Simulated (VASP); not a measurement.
# Ge3Pd (Pm-3m) in VASP: relaxation of cell and atoms with PBE

Aim: the relaxation of cell and atoms of Ge3Pd with PBE.

All numbers are computed with VASP 6.6.1; they aren't measurements. Logs are shortened: lines on timing, memory, paths and dates and some standing lists are left out, and cuts for length are marked.

**1. The cell of the first run**

The structure is cubic, space group Pm-3m (No. 221). Conventional cell: a = 4.143 Å, b = 4.143 Å, c = 4.143 Å, α = 90.00°, β = 90.00°, γ = 90.00°. Pd (site symmetry m-3m) has 12 Ge at 2.93 Å within 3.9 Å. Ge (site symmetry 4/mmm) has 4 Pd at 2.93 Å and 8 Ge at 2.93 Å within 3.9 Å.

**2. Relaxation of cell and atoms, PBE**

INCAR

```
SYSTEM = Ge3Pd
PREC = Accurate
ENCUT = 500
EDIFF = 1E-7
ISMEAR = 1
SIGMA = 0.1
LREAL = .FALSE.
LASPH = .TRUE.
NELM = 120
ALGO = Normal
ISIF = 3
LWAVE = .FALSE.
LCHARG = .FALSE.
GGA = PE
IBRION = 2
NSW = 60
EDIFFG = -0.03
GGA_COMPAT = .FALSE.
NELMIN = 4
```

KPOINTS

```
Automatic mesh
0
G
  11 11 11
  0 0 0
```

POSCAR

```
Ge3Pd
1.0
    4.1432653364      0.0000000000      0.0000000000
    0.0000000000      4.1432653364      0.0000000000
    0.0000000000      0.0000000000      4.1432653364
Pd Ge
1 3
Direct
    0.0000000000      0.0000000000      0.0000000000
    0.0000000000      0.5000000000      0.5000000000
    0.5000000000      0.0000000000      0.5000000000
    0.5000000000      0.5000000000      0.0000000000
```

Potentials or basis: VASP PAW PBE potentials, release 64 (Pd, Ge_d).

Run with:

```console
$ cat potpaw_PBE.64/Pd/POTCAR potpaw_PBE.64/Ge_d/POTCAR > POTCAR
$ mpirun -np 1 vasp_std > vasp.out
```

OUTCAR:

```text
SYSTEM = Ge3Pd
   PREC = Accurate
   ENCUT = 500
   EDIFF = 1E-7
   ISMEAR = 1
   LREAL = .FALSE.
   LASPH = .TRUE.
   NELM = 120
   ISIF = 3
   GGA = PE
   IBRION = 2
   NSW = 60
   EDIFFG = -0.03
   NELMIN = 4

 ion  position               nearest neighbor table
   1  0.000  0.000  0.000-   2 2.93   3 2.93   4 2.93   2 2.93   3 2.93   2 2.93   4 2.93   2 2.93
                             3 2.93   4 2.93   3 2.93   4 2.93
   2  0.000  0.500  0.500-   1 2.93   1 2.93   1 2.93   1 2.93
   3  0.500  0.000  0.500-   1 2.93   1 2.93   1 2.93   1 2.93
   4  0.500  0.500  0.000-   1 2.93   1 2.93   1 2.93   1 2.93

  LATTYP: Found a simple cubic cell.
 ALAT       =     4.1432653364

  Lattice vectors:

 A1 = (   4.1432653364,   0.0000000000,   0.0000000000)
 A2 = (   0.0000000000,   4.1432653364,   0.0000000000)
 A3 = (   0.0000000000,   0.0000000000,   4.1432653364)

Analysis of symmetry for initial positions (statically):
=====================================================================
 Subroutine PRICEL returns:
 Original cell was already a primitive cell.

 Routine SETGRP: Setting up the symmetry group for a
 simple cubic supercell.

 Subroutine GETGRP returns: Found 48 space group operations
 (whereof 48 operations were pure point group operations)
 out of a pool of 48 trial point group operations.

The static configuration has the point symmetry O_h .

Analysis of symmetry for dynamics (positions and initial velocities):
=====================================================================
 Subroutine PRICEL returns:
 Original cell was already a primitive cell.

 Routine SETGRP: Setting up the symmetry group for a
 simple cubic supercell.

 Subroutine GETGRP returns: Found 48 space group operations
 (whereof 48 operations were pure point group operations)
 out of a pool of 48 trial point group operations.

The dynamic configuration has the point symmetry O_h .

 Subroutine INISYM returns: Found 48 space group operations
 (whereof 48 operations are pure point group operations),
 and found     1 'primitive' translations

----------------------------------------------------------------------------------------

                                     Primitive cell

  volume of cell :      71.1260

  direct lattice vectors                    reciprocal lattice vectors
     4.143265336  0.000000000  0.000000000     0.241355530  0.000000000  0.000000000
     0.000000000  4.143265336  0.000000000     0.000000000  0.241355530  0.000000000
     0.000000000  0.000000000  4.143265336     0.000000000  0.000000000  0.241355530

  length of vectors
     4.143265336  4.143265336  4.143265336     0.241355530  0.241355530  0.241355530

  position of ions in fractional coordinates (direct lattice)
     0.000000000  0.000000000  0.000000000
     0.000000000  0.500000000  0.500000000
     0.500000000  0.000000000  0.500000000
     0.500000000  0.500000000  0.000000000

  ion indices of the primitive-cell ions
   primitive index   ion index
                 1           1
                 2           2
                 3           3
                 4           4

----------------------------------------------------------------------------------------

 KPOINTS: Automatic mesh

Automatic generation of k-mesh.
 Grid dimensions read from file:
 generate k-points for:   11   11   11

 Generating k-lattice:

  Cartesian coordinates                     Fractional coordinates (reciprocal lattice)
     0.021941412  0.000000000  0.000000000     0.090909091  0.000000000  0.000000000
     0.000000000  0.021941412  0.000000000     0.000000000  0.090909091  0.000000000
     0.000000000  0.000000000  0.021941412     0.000000000  0.000000000  0.090909091

  Length of vectors
     0.021941412  0.021941412  0.021941412

  Shift w.r.t. Gamma in fractional coordinates (k-lattice)
     0.000000000  0.000000000  0.000000000

 Subroutine IBZKPT returns following result:
 ===========================================

 Found     56 irreducible k-points:

 Following reciprocal coordinates:
            Coordinates               Weight
  0.000000  0.000000  0.000000      1.000000
  0.090909  0.000000  0.000000      6.000000
  0.181818  0.000000  0.000000      6.000000
  0.272727  0.000000  0.000000      6.000000
  0.363636  0.000000  0.000000      6.000000
  0.454545  0.000000  0.000000      6.000000
[... 16 lines left out ...]
  0.181818  0.090909  0.090909     24.000000
  0.272727  0.090909  0.090909     24.000000
 [... further k-points ...]
   k-points           NKPTS =     56   k-points in BZ     NKDIM =     56   number of bands    NBANDS=     31
   number of dos      NEDOS =    301   number of ions     NIONS =      4
   total plane-waves  NPLWV =  27000
   dimension x,y,z NGX =    30 NGY =   30 NGZ =   30
   dimension x,y,z NGXF=    60 NGYF=   60 NGZF=   60
   ions per type =               1   3
   NGX,Y,Z   is equivalent  to a cutoff of  12.04, 12.04, 12.04 a.u.
   NGXF,Y,Z  is equivalent  to a cutoff of  24.07, 24.07, 24.07 a.u.
 SYSTEM =  Ge3Pd
   PREC   = accura    normal or accurate (medium, high low for compatibility)
   ISTART =      0    job   : 0-new  1-cont  2-samecut
   ICHARG =      2    charge: 1-file 2-atom 10-const
   ISPIN  =      1    spin polarized calculation?
   LNONCOLLINEAR =      F non collinear calculations
   LSORBIT =      F    spin-orbit coupling
   LASPH  =      T    aspherical Exc in radial PAW
   ENCUT  =  500.0 eV  36.75 Ry    6.06 a.u.   7.55  7.55  7.55*2*pi/ulx,y,z
   NELM   =    120;   NELMIN=  4; NELMDL= -5     # of ELM steps
   EDIFF  = 0.1E-06   stopping-criterion for ELM
   LREAL  =      F    real-space projection
   EDIFFG = -.3E-01   stopping-criterion for IOM
   NSW    =     60    number of steps for IOM
   IBRION =      2    ionic relax: 0-MD 1-quasi-New 2-CG
   NFREE  =      1    steps in history (QN), initial steepest desc. (CG)
   ISIF   =      3    stress and relaxation
   ISYM   =      2    0-nonsym 1-usesym 2-fastsym
   POTIM  = 0.5000    time-step for ionic-motion
   TEBEG  =    0.0;   TEEND  =   0.0 temperature during run
   PSTRESS=    0.0 pullay stress
   NELECT =      52.0000    total number of electrons
   NUPDOWN=      -1.0000    fix difference up-down
   EMIN   =  10.00;   EMAX   =-10.00  energy-range for DOS
   EFERMI =   0.00;   METHOD = LEGACY
   ISMEAR =     1;   SIGMA  =   0.10  broadening in eV -4-tet -1-fermi 0-gaus
   EFERMI_NEDOS =   21; number of points for ismear=-14 and -15
   IALGO  =     38    algorithm
   IMIX   =      4    mixing-type and parameters
     AMIX     =   0.40;   BMIX     =  1.00
     AMIX_MAG =   1.60;   BMIX_MAG =  1.00
  volume/ion in A,a.u.               =      17.78       120.00
  Fermi-wavevector in a.u.,A,eV,Ry     =   1.474800  2.786968 29.593158  2.175036
  Thomas-Fermi vector in A             =   2.589527
   LORBIT       =      0    0 simple, 1 ext, 2 COOP (PROOUT), +10 PAW based schemes
   GGA     = PE    functional components
   LHFCALC =     F    Hartree Fock is set to
   AEXX    =    0.0000 exact exchange contribution
   IVDW    =     0    specifies the selected vdW correction
   LEPSILON=     F    determine dielectric tensor
   LRPA    =     F    only Hartree local field effects (RPA)
 conjugate gradient relaxation of ions
 non-spin polarized calculation
 Methfessel and Paxton  Order N= 1 SIGMA  =   0.10
  energy-cutoff  :      500.00
  volume of cell :       71.13
 maximum number of plane-waves:      1839
   NGX = 15   NGY = 15   NGZ = 15

 number of electron      52.0000120 magnetization

 Free energy of the ion-electron system (eV)
  ---------------------------------------------------
  ext. energy  EPLUGINS =         0.00000000
  ---------------------------------------------------
  free energy    TOTEN  =       -18.47698605 eV

  energy without entropy =      -18.47445679  energy(sigma->0) =      -18.47614297

 E-fermi :   7.5814     XC(G=0): -11.7019

 val. band max:        7.5579165533   @ k =   0.4545   0.3636   0.0000
 cond. band min:       7.5960458791   @ k =   0.2727   0.1818   0.0909
 fundamental gap:      0.0381293258
 Fermi energy:         7.5814197850

 k-point     1 :       0.0000    0.0000    0.0000
  band No.  band energies     occupation
      1     -17.2408      2.00000
      2     -17.2408      2.00000
      3     -17.2408      2.00000
      4     -17.2310      2.00000
      5     -17.1756      2.00000
      6     -17.1756      2.00000
[... 23 lines left out ...]
     30      10.5287      0.00000
     31      13.1532      0.00000

 k-point     2 :       0.0909    0.0000    0.0000
  band No.  band energies     occupation
      1     -17.2403      2.00000
      2     -17.2376      2.00000
      3     -17.2376      2.00000
      4     -17.2288      2.00000
      5     -17.1752      2.00000
      6     -17.1737      2.00000
[... 23 lines left out ...]
     30      10.4893      0.00000
     31      12.6710      0.00000

 k-point     3 :       0.1818    0.0000    0.0000
  band No.  band energies     occupation
      1     -17.2390      2.00000
      2     -17.2282      2.00000
      3     -17.2282      2.00000
      4     -17.2226      2.00000
      5     -17.1744      2.00000
      6     -17.1683      2.00000
[... 23 lines left out ...]
     30      10.4033      0.00000
     31      11.6499      0.00000

 k-point     4 :       0.2727    0.0000    0.0000
  band No.  band energies     occupation
      1     -17.2373      2.00000
      2     -17.2133      2.00000
      3     -17.2133      2.00000
      4     -17.2133      2.00000
      5     -17.1731      2.00000
      6     -17.1601      2.00000
[... 635 lines left out ...]
     30      10.7488      0.00000
     31      11.3951      0.00000

 k-point    23 :       0.1818    0.0909    0.0909
  band No.  band energies     occupation
      1     -17.2341      2.00000
      2     -17.2268      2.00000
      3     -17.2250      2.00000
      4     -17.2168      2.00000
      5     -17.1713      2.00000
      6     -17.1665      2.00000
[... 23 lines left out ...]
     30      10.8444      0.00000
     31      11.0098      0.00000

 k-point    24 :       0.2727    0.0909    0.0909
  band No.  band energies     occupation
      1     -17.2321      2.00000
      2     -17.2160      2.00000
      3     -17.2117      2.00000
      4     -17.2052      2.00000
      5     -17.1702      2.00000
      6     -17.1582      2.00000
[... 23 lines left out ...]
     30      10.8170      0.00000
     31      11.5579      0.00000

 [... further k-points ...]

------------------------ aborting loop because EDIFF is reached ----------------------------------------

  FORCE on cell =-STRESS in cart. coord.  units (eV):
  Direction    XX          YY          ZZ          XY          YZ          ZX
  --------------------------------------------------------------------------------------
  -------------------------------------------------------------------------------------
  Total       -0.0119495     -0.0119495     -0.0119495     -0.0000000     -0.0000000     -0.0000000
  in kB       -0.2691738     -0.2691738     -0.2691738     -0.0000000     -0.0000000     -0.0000000
  external PRESSURE =      -0.2691738 kB  Pullay stress =       0.0000000 kB

 VOLUME and BASIS-vectors are now :
 -----------------------------------------------------------------------------
  energy-cutoff  :      500.00
  volume of cell :       71.13
      direct lattice vectors                 reciprocal lattice vectors
     4.143265336  0.000000000  0.000000000     0.241355530  0.000000000  0.000000000
     0.000000000  4.143265336  0.000000000     0.000000000  0.241355530  0.000000000
     0.000000000  0.000000000  4.143265336     0.000000000  0.000000000  0.241355530

 POSITION                                       TOTAL-FORCE (eV/Angst)
 -----------------------------------------------------------------------------------
      0.00000      0.00000      0.00000         0.000000      0.000000      0.000000
      0.00000      2.07163      2.07163         0.000000      0.000000      0.000000
      2.07163      0.00000      2.07163         0.000000      0.000000      0.000000
      2.07163      2.07163      0.00000         0.000000      0.000000      0.000000
 -----------------------------------------------------------------------------------
    total drift:                                0.000000      0.000000     -0.000000

  FREE ENERGIE OF THE ION-ELECTRON SYSTEM (eV)
  ---------------------------------------------------
  free  energy   TOTEN  =       -18.4769860550 eV

  energy  without entropy=      -18.4744567927  energy(sigma->0) =      -18.47614297

 reached required accuracy - stopping structural energy minimisation
```

It took 2.4 min on 1 thread of AMD EPYC 9755, shared host; peak memory 0.2 GiB.

What came out:

```
Free energy             : -18.4770 eV
Pressure after relaxing : 0.0 GPa
Band gap on the k mesh  : zero (bands 26 and 27 overlap by 2.05 eV)
```

Final structure:
```
Pd Ge
1.0
     4.14327    0.00000    0.00000
     0.00000    4.14327    0.00000
     0.00000    0.00000    4.14327
Pd Ge
1 3
Direct
  0.00000 0.00000 0.00000
  0.00000 0.50000 0.50000
  0.50000 0.00000 0.50000
  0.50000 0.50000 0.00000
```

Caveat: the relaxation stopped at its first step, so nothing moved.

The gap in the log of VASP goes by the Fermi energy; the results here count the filled bands.